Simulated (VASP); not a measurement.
Level of theory: AM05 GGA, VASP's PBE PAW potentials (set 64) (plane waves; VASP).

The input files of a VASP run:

KPOINTS:
```
K-points
0
G
  4 4 6
0 0 0
```

**INCAR**
```
ALGO  =  Normal
EDIFF  =  1E-6
GGA  =  AM   # AM05
IBRION  =  2
ISMEAR  =  0
PREC  =  Accurate
LMAXMIX  =  4   # l cut-off of mixed one-centre charges
ENCUT  =  520
SYSTEM  =  ZnF2
LREAL  =  .FALSE.   # projection in real space or not
EDIFFG  =  -0.02
LASPH  =  .TRUE.   # aspherical one-centre terms
ISIF  =  3
NSW  =  60   # most ionic steps
LCHARG  =  .FALSE.
NELM  =  100   # most electronic steps
SIGMA  =  0.05
LWAVE  =  .FALSE.
```

### POSCAR
```
ZnF2
1
    4.7336237666    -0.0000000000     0.0000000000
    0.0000000000     4.7336237666     0.0000000000
    0.0000000000     0.0000000000     3.1463413660
Zn F
2 4
Direct
  1.0000000000   0.0000000000   0.0000000000
  0.5000000000   0.5000000000   0.5000000000
  0.3035800394   0.3035800394   0.0000000000
  0.8035800394   0.1964199606   0.5000000000
  0.1964199606   0.8035800394   0.5000000000
  0.6964199606   0.6964199606   1.0000000000
```

POTCAR, in this order: Zn F (PBE.64 set). Program: vasp_std.

The run wrote:

**OSZICAR**
```
       N       E                     dE             d eps       ncg     rms          rms(c)
DAV:   1     0.593725000071E+03    0.59373E+03   -0.27806E+04  1504   0.228E+03
DAV:   2     0.384505804042E+02   -0.55527E+03   -0.53330E+03  1686   0.535E+02
DAV:   3    -0.246427468484E+02   -0.63093E+02   -0.62758E+02  1747   0.192E+02
DAV:   4    -0.259555407356E+02   -0.13128E+01   -0.13114E+01  1663   0.299E+01
DAV:   5    -0.259683732222E+02   -0.12832E-01   -0.12831E-01  1754   0.286E+00    0.138E+01
DAV:   6    -0.236462085188E+02    0.23222E+01   -0.67285E+00  2356   0.460E+01    0.879E+00
DAV:   7    -0.237431869439E+02   -0.96978E-01   -0.20424E+00  1516   0.101E+01    0.536E+00
DAV:   8    -0.237720160092E+02   -0.28829E-01   -0.74675E-01  2345   0.189E+01    0.193E+00
DAV:   9    -0.237056784830E+02    0.66338E-01   -0.24334E-01  2548   0.156E+01    0.224E-01
DAV:  10    -0.237105672907E+02   -0.48888E-02   -0.58573E-02  2203   0.288E+00    0.247E-01
DAV:  11    -0.237100698493E+02    0.49744E-03   -0.49649E-03  2223   0.133E+00    0.101E-01
DAV:  12    -0.237101672283E+02   -0.97379E-04   -0.18662E-03  1702   0.384E-01    0.434E-02
DAV:  13    -0.237101337362E+02    0.33492E-04   -0.12517E-04  2063   0.154E-01    0.140E-02
DAV:  14    -0.237101333854E+02    0.35086E-06   -0.16074E-05  2032   0.576E-02    0.735E-03
DAV:  15    -0.237101327508E+02    0.63458E-06   -0.28985E-06  1354   0.247E-02
   1 F= -.23710133E+02 E0= -.23710133E+02  d E =-.237101E+02
       N       E                     dE             d eps       ncg     rms          rms(c)
DAV:   1    -0.237195874258E+02   -0.94540E-02   -0.21451E-01  1888   0.600E+00    0.754E-01
DAV:   2    -0.237113327430E+02    0.82547E-02   -0.35524E-02  1807   0.214E+00    0.221E-01
DAV:   3    -0.237106648604E+02    0.66788E-03   -0.90707E-04  1722   0.103E+00    0.121E-01
DAV:   4    -0.237104562749E+02    0.20859E-03   -0.41797E-04  2423   0.378E-01    0.260E-02
DAV:   5    -0.237104594163E+02   -0.31414E-05   -0.12572E-04  1586   0.134E-01    0.800E-03
DAV:   6    -0.237104590259E+02    0.39043E-06   -0.55612E-06  1598   0.580E-02
   2 F= -.23710459E+02 E0= -.23710459E+02  d E =-.326275E-03
       N       E                     dE             d eps       ncg     rms          rms(c)
DAV:   1    -0.237105843407E+02   -0.12492E-03   -0.28940E-03  1903   0.689E-01    0.883E-02
DAV:   2    -0.237104719847E+02    0.11236E-03   -0.48998E-04  1732   0.243E-01    0.254E-02
DAV:   3    -0.237104630895E+02    0.88952E-05   -0.12439E-05  1737   0.119E-01    0.140E-02
DAV:   4    -0.237104600823E+02    0.30071E-05   -0.45591E-06  1537   0.440E-02    0.294E-03
DAV:   5    -0.237104601904E+02   -0.10809E-06   -0.28530E-06  1116   0.217E-02
   3 F= -.23710460E+02 E0= -.23710460E+02  d E =-.327440E-03
       N       E                     dE             d eps       ncg     rms          rms(c)
DAV:   1    -0.237106160669E+02   -0.15598E-03   -0.92475E-02  1488   0.232E+00    0.146E-01
DAV:   2    -0.237107611299E+02   -0.14506E-03   -0.37401E-03  1740   0.508E-01    0.818E-02
DAV:   3    -0.237106530432E+02    0.10809E-03   -0.72571E-05  2122   0.118E-01    0.292E-02
DAV:   4    -0.237106420613E+02    0.10982E-04   -0.41776E-05  2041   0.662E-02    0.526E-03
DAV:   5    -0.237106426121E+02   -0.55085E-06   -0.77430E-06  1516   0.241E-02
   4 F= -.23710643E+02 E0= -.23710643E+02  d E =-.182422E-03
```

OUTCAR:
```
------------------------ aborting loop because EDIFF is reached ----------------------------------------
  FORCE on cell =-STRESS in cart. coord.  units (eV):
  Direction    XX          YY          ZZ          XY          YZ          ZX
  --------------------------------------------------------------------------------------
  Total        0.0041776      0.0041776     -0.0644097     -0.0000000      0.0000000      0.0000000
  in kB        0.0946050      0.0946050     -1.4586254     -0.0000000      0.0000000      0.0000000
  external PRESSURE =      -0.4231385 kB  Pullay stress =       0.0000000 kB
  volume of cell :       70.75
      direct lattice vectors                 reciprocal lattice vectors
     4.742384613 -0.000000000  0.000000000     0.210864382  0.000000000  0.000000000
    -0.000000000  4.742384613  0.000000000     0.000000000  0.210864382  0.000000000
     0.000000000  0.000000000  3.145754190     0.000000000  0.000000000  0.317888792
 POSITION                                       TOTAL-FORCE (eV/Angst)
 -----------------------------------------------------------------------------------
      4.74238      4.74238      0.00000         0.000000     -0.000000     -0.000000
      2.37119      2.37119      1.57288         0.000000     -0.000000     -0.000000
      1.44160      1.44160      0.00000         0.007614      0.007614     -0.000000
      3.81279      0.92959      1.57288         0.007614     -0.007614      0.000000
      0.92959      3.81279      1.57288        -0.007614      0.007614     -0.000000
      3.30079      3.30079      3.14575        -0.007614     -0.007614      0.000000
 -----------------------------------------------------------------------------------
    total drift:                                0.000000      0.000000      0.000000
  FREE ENERGIE OF THE ION-ELECTRON SYSTEM (eV)
  ---------------------------------------------------
  free  energy   TOTEN  =       -23.7106426121 eV

  energy  without entropy=      -23.7106426121  energy(sigma->0) =      -23.71064261

 reached required accuracy - stopping structural energy minimisation
```
(Selected blocks of OUTCAR.)

**CONTCAR**
```
ZnF2
   1.00000000000000
     4.7423846133497864   -0.0000000000000000    0.0000000000000000
    -0.0000000000000000    4.7423846133497864    0.0000000000000000
     0.0000000000000000    0.0000000000000000    3.1457541904356208
  Zn              F
     2     4
Direct
     1.0000000000000000    1.0000000000000000    0.0000000000000000
     0.5000000000000000    0.5000000000000000    0.5000000000000000
     0.3039817093687313    0.3039817093687313    0.0000000000000000
     0.8039817093687314    0.1960182906312687    0.5000000000000000
     0.1960182906312687    0.8039817093687314    0.5000000000000000
     0.6960182906312686    0.6960182906312686    1.0000000000000000
```

OUTCAR:
```
 val. band max:       -1.4108639259   @ k =   0.0000   0.0000   0.0000

 cond. band min:       2.0822213661   @ k =   0.0000   0.0000   0.0000


 Fermi energy:        -1.1767758319

 k-point     1 :       0.0000    0.0000    0.0000
  band No.  band energies     occupation
      1     -22.9258      2.00000
      2     -22.1617      2.00000
      3     -22.1617      2.00000
      4     -22.1352      2.00000
      5      -7.5025      2.00000
      6      -6.6471      2.00000
      7      -5.8947      2.00000
      8      -5.8947      2.00000
      9      -5.7793      2.00000
     10      -4.6501      2.00000
     11      -4.6501      2.00000
     12      -4.5104      2.00000
     13      -4.4563      2.00000
     14      -4.3888      2.00000
     15      -4.3449      2.00000
     16      -4.3449      2.00000
     17      -4.2848      2.00000
     18      -3.8998      2.00000
     19      -3.3567      2.00000
     20      -2.9698      2.00000
     21      -2.8174      2.00000
     22      -2.8174      2.00000
     23      -2.4586      2.00000
     24      -1.6953      2.00000
     25      -1.6953      2.00000
     26      -1.4109      2.00000
     27       2.0822      0.00000
     28       7.7929      0.00000
     29       8.2244      0.00000
     30       8.2244      0.00000
     31      12.0940      0.00000

 k-point     2 :       0.2500    0.0000    0.0000
  band No.  band energies     occupation
      1     -22.8337      2.00000
      2     -22.3332      2.00000
      3     -22.1423      2.00000
      4     -22.0848      2.00000
      5      -7.2165      2.00000
      6      -6.5609      2.00000
      7      -5.8825      2.00000
      8      -5.8751      2.00000
      9      -5.6157      2.00000
     10      -5.1911      2.00000
     11      -5.1761      2.00000
     12      -4.7043      2.00000
     13      -4.5650      2.00000
     14      -4.4836      2.00000
     15      -4.1820      2.00000
     16      -4.1013      2.00000
     17      -3.9814      2.00000
...
```

The compound is ZnF2 in the rutile structure. This run relaxes it. Symmetry was kept, so distortions that lower it aren't found. The start is the result of an earlier pass.
